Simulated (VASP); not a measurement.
# Driving VASP from ASE on TiAs, part 2 of 4

Do ASE scripts that read TiAs from different structure formats give one answer, and do several routes find one equilibrium volume? All runs use PBEsol. Left out of this account: 1 further run (fields: a reference on another mesh). The start is a computed cell from the Materials Project.

VASP 6.6.1; PBEsol; plane waves and PAW (Ti_sv, As).

So far. Step 2 (Total energy, forces and stress (PBEsol, through ASE)): The pressure is -3.79 GPa and the largest force 0.067 eV/Å, so the cell is not at a minimum at these settings.

## Step 3: Self-consistent run (PBEsol, through ASE)

The single point through ASE, with the structure read from a CIF with its space group. The mesh changes to 7×7×2, so this is no clean test of the format.

run.py reads:

```python
import numpy as np
from ase.calculators.vasp import Vasp
from ase.io import read
from ase.dft.bandgap import bandgap

atoms = read('TiAs.cif')

calc = Vasp(
    xc='pbesol',
    pp='PBE',
    prec='Accurate',
    encut=400,
    ediff=1e-06,
    nelm=100,
    ismear=-1,
    sigma=0.05,
    lreal=False,
    algo='Normal',
    nbands=42,
    lasph=True,
    lorbit=11,
    lwave=False,
    lcharg=False,
    kpar=8,
    isif=2,
    pp_version='64',
    setups={'Ti': '_sv', 'As': ''},
    kpts=(7, 7, 2),
    gamma=True,
    txt='vasp.out',
)
atoms.calc = calc

print("energy (eV):", round(atoms.get_potential_energy(), 6))
print("Fermi level (eV):", round(calc.get_fermi_level(), 4))
print("forces (eV/A):")
print(np.round(atoms.get_forces(), 4))
print("stress (GPa, Voigt, tension positive):", np.round(atoms.get_stress() * 160.21766, 3))
gap, p1, p2 = bandgap(calc, direct=False)
print("gap on the mesh (eV):", round(gap, 4))
```

TiAs.cif reads:

```cif
data_TiAs
_cell_length_a 3.64445350
_cell_length_b 3.64445350
_cell_length_c 12.04348028
_cell_angle_alpha 90.00000000
_cell_angle_beta 90.00000000
_cell_angle_gamma 120.00000000
_space_group_name_H-M_alt 'P6_3/mmc'
_space_group_name_Hall '-P 6c 2c'
_space_group_IT_number 194
loop_
_space_group_symop_operation_xyz
'x,y,z'
'-x,-y,-z'
'x-y,x,z+1/2'
'-x+y,-x,-z+1/2'
'-y,x-y,z'
'y,-x+y,-z'
'-x,-y,z+1/2'
'x,y,-z+1/2'
'-x+y,-x,z'
'x-y,x,-z'
'y,-x+y,z+1/2'
'-y,x-y,-z+1/2'
'-y,-x,-z+1/2'
'y,x,z+1/2'
'-x,-x+y,-z'
'x,x-y,z'
'-x+y,y,-z+1/2'
'x-y,-y,z+1/2'
'y,x,-z'
'-y,-x,z'
'x,x-y,-z+1/2'
'-x,-x+y,z+1/2'
'x-y,-y,-z'
'-x+y,y,z'
loop_
_atom_site_label
_atom_site_type_symbol
_atom_site_symmetry_multiplicity
_atom_site_Wyckoff_symbol
_atom_site_fract_x
_atom_site_fract_y
_atom_site_fract_z
_atom_site_occupancy
Ti1 Ti 4 f 0.3333333333 0.6666666667 0.1174929600 1
As1 As 2 a 0.0000000000 0.0000000000 0.0000000000 1
As2 As 2 d 0.3333333333 0.6666666667 0.7500000000 1
```

Potentials, in the order of the species: Ti_sv and As (PBE family, release 64).

Run with:

```
> export ASE_VASP_COMMAND="mpirun -np 8 vasp_std"
> python run.py
```

Log:

```text
energy (eV): -61.604915
Fermi level (eV): 7.8258
forces (eV/A):
[[-0.     -0.     -0.1096]
 [ 0.     -0.      0.1096]
 [ 0.      0.     -0.1096]
 [-0.     -0.      0.1096]
 [ 0.      0.      0.    ]
 [-0.      0.      0.    ]
 [-0.      0.      0.    ]
 [ 0.     -0.      0.    ]]
stress (GPa, Voigt, tension positive): [ 3.941  3.941  3.518 -0.    -0.     0.   ]
gap on the mesh (eV): 0.0
```

The job ended after 7.2 s (8 MPI ranks of Intel Xeon 6975P-C (Granite Rapids), shared host; peak memory 1.9 GiB).

The INCAR that ASE wrote:

```
ENCUT = 400.000000
SIGMA = 0.050000
EDIFF = 1.00e-06
ALGO = Normal
GGA = PS
PREC = Accurate
ISIF = 2
ISMEAR = -1
KPAR = 8
LORBIT = 11
NBANDS = 42
NELM = 100
LASPH = .TRUE.
LCHARG = .FALSE.
LWAVE = .FALSE.
LREAL = .FALSE.
```

ASE turned this into the KPOINTS:

```
KPOINTS created by Atomic Simulation Environment
0
Gamma
7 7 2
0 0 0
```

VASP's own log, vasp.out:

```text
[banner, memory and clock lines left out]
running    8 mpi-ranks, on    1 nodes
 distrk:  each k-point on    1 cores,    8 groups
 distr:  one band on    1 cores,    1 groups

 POSCAR found type information on POSCAR TiAs
 POSCAR found :  2 types and       8 ions
 [... a notice as in an earlier step ...]

 [... a notice as in an earlier step ...]

 LDA part: xc-table for (Slater+PW92), standard interpolation
 POSCAR, INCAR and KPOINTS ok, starting setup
 FFT: planning ... GRIDC
 FFT: planning ... GRID_SOFT
 FFT: planning ... GRID
 WAVECAR not read
 entering main loop
       N       E                     dE             d eps       ncg     rms          rms(c)
DAV:   1     0.746257564710E+03    0.74626E+03   -0.28833E+04  1344   0.151E+03
DAV:   2     0.394623632457E+02   -0.70680E+03   -0.69219E+03  1346   0.485E+02
DAV:   3    -0.598692737771E+02   -0.99332E+02   -0.97299E+02  2100   0.157E+02
DAV:   4    -0.703957650124E+02   -0.10526E+02   -0.10480E+02  2014   0.458E+01
DAV:   5    -0.709697541772E+02   -0.57399E+00   -0.57261E+00  2016   0.102E+01    0.231E+01
DAV:   6    -0.620432115432E+02    0.89265E+01   -0.77247E+01  1740   0.519E+01    0.620E+00
DAV:   7    -0.616665140853E+02    0.37670E+00   -0.92673E+00  1844   0.177E+01    0.409E+00
DAV:   8    -0.616233853065E+02    0.43129E-01   -0.66924E-01  1846   0.427E+00    0.999E-01
DAV:   9    -0.616209287200E+02    0.24566E-02   -0.10060E-01  1992   0.207E+00    0.401E-01
DAV:  10    -0.616220780235E+02   -0.11493E-02   -0.44466E-03  1918   0.464E-01    0.770E-02
DAV:  11    -0.616220326142E+02    0.45409E-04   -0.94577E-04  2152   0.190E-01    0.335E-02
DAV:  12    -0.616220218391E+02    0.10775E-04   -0.13810E-04  2030   0.641E-02    0.989E-03
DAV:  13    -0.616220177061E+02    0.41330E-05   -0.17720E-05  1928   0.291E-02    0.300E-03
DAV:  14    -0.616220184503E+02   -0.74421E-06   -0.51917E-07  1142   0.621E-03
   1 F= -.61622018E+02 E0= -.61604915E+02  d E =-.342069E-01
```

From OUTCAR (step 3):

```text
  LATTYP: Found a hexagonal cell.
 ALAT       =     3.6444535000
 C/A-ratio  =     3.3046052803

 Found     16 irreducible k-points:

   k-points           NKPTS =     16   k-points in BZ     NKDIM =     16   number of bands    NBANDS=     42

   NELECT =      68.0000    total number of electrons

 E-fermi :   7.8258

 k-point     1 :       0.0000    0.0000    0.0000
  band No.  band energies     occupation
    ...
     30       7.0218      2.00000
     31       7.5174      1.99582
     32       7.5174      1.99582
     33       7.6294      1.96142
     34       7.6294      1.96142
     35       8.1920      0.00132
     36       8.1920      0.00132
     37       8.2634      0.00032
     38       8.2634      0.00032
     39       8.4344      0.00001
    ...

 k-point     2 :       0.1429    0.0000    0.0000
  band No.  band energies     occupation
    ...
     31       6.6255      2.00000
     32       6.9415      2.00000
     33       7.0658      2.00000
     34       7.7111      1.81694
     35       7.8375      0.88438
     36       8.1397      0.00375
     37       8.1501      0.00305
     38       8.2373      0.00053
     39       8.7957      0.00000
     40       8.9309      0.00000
    ...

  Total       -3.4075982     -3.4075982     -3.0421127     -0.0000000      0.0000000      0.0000000
  in kB      -39.4104593    -39.4104593    -35.1834498     -0.0000000      0.0000000      0.0000000
  external PRESSURE =     -38.0014561 kB  Pullay stress =       0.0000000 kB

  energy-cutoff  :      400.00
  volume of cell :      138.53
      direct lattice vectors                 reciprocal lattice vectors
     3.644453500  0.000000000  0.000000000     0.274389562  0.158418888  0.000000000
    -1.822226750  3.156189314  0.000000000     0.000000000  0.316837775  0.000000000
     0.000000000  0.000000000 12.043480280     0.000000000  0.000000000  0.083032477

 POSITION                                       TOTAL-FORCE (eV/Angst)
 -----------------------------------------------------------------------------------
     -0.00000      2.10413      1.41502        -0.000000     -0.000000     -0.109619
      1.82223      1.05206     10.62846         0.000000     -0.000000      0.109619
      1.82223      1.05206      7.43676         0.000000      0.000000     -0.109619
      0.00000      2.10413      4.60672        -0.000000     -0.000000      0.109619
      0.00000      0.00000      0.00000         0.000000      0.000000      0.000000
      0.00000      0.00000      6.02174        -0.000000      0.000000      0.000000
     -0.00000      2.10413      9.03261        -0.000000      0.000000      0.000000
      1.82223      1.05206      3.01087         0.000000     -0.000000      0.000000
 -----------------------------------------------------------------------------------
    total drift:                                0.000000     -0.000000     -0.000000

  FREE ENERGIE OF THE ION-ELECTRON SYSTEM (eV)
  ---------------------------------------------------
  free  energy   TOTEN  =       -61.6220184503 eV

  energy  without entropy=      -61.5878115495  energy(sigma->0) =      -61.60491500

 total charge
# of ion       s       p       d       tot
------------------------------------------
    1        2.159   6.126   1.965  10.250
    2        2.159   6.126   1.965  10.250
    3        2.159   6.126   1.965  10.250
    4        2.159   6.126   1.965  10.250
    5        1.211   1.685   0.060   2.956
    6        1.211   1.685   0.060   2.956
    7        1.209   1.602   0.042   2.854
    8        1.209   1.602   0.042   2.854
--------------------------------------------------
tot         13.476  31.080   8.065  52.622

[... 4 parts as in an earlier step ...]

[... 7 further parts left out ...]
```

The k-mesh is coarse for a metal.

Numbers from this step:

| Property | Result |
| --- | --- |
| irreducible k points | 16 |
| free energy (TOTEN) | -61.6220 eV |
| energy at zero smearing | -61.6049 eV |
| Fermi energy | 7.826 eV |
| pressure | -3.800 GPa |

Force by atom:

```tsv
atom	x (eV/Å)	y (eV/Å)	z (eV/Å)	size
Ti1	0.000	0.000	-0.110	0.110
Ti2	0.000	0.000	0.110	0.110
Ti3	0.000	0.000	-0.110	0.110
Ti4	0.000	0.000	0.110	0.110
As5	0.000	0.000	0.000	0.000
As6	0.000	0.000	0.000	0.000
As7	0.000	0.000	0.000	0.000
As8	0.000	0.000	0.000	0.000
```

The energy lies +0.98 meV an atom from the first script, on another mesh.

(Continued in part 3 of 4.)

[Lines on the potential files, build, host, timing and source positions are cut from VASP's logs without a mark.]

[Logs are printed without paths, hosts, clocks, repeated set-up lines and the standing remarks that a program may print on its own settings, such as how far it seeks lower states.]

[Hosts, paths, dates, database ids (printed as entryN), source tags and the programs' standing remarks are cut or masked in the printed files.]

[A measured line is paired with the nearest computed mode of its activity, which favours agreement.]

[In band tables of VASP the shares of atoms and orbitals are scaled to a sum of 1 inside the atoms' spheres.]
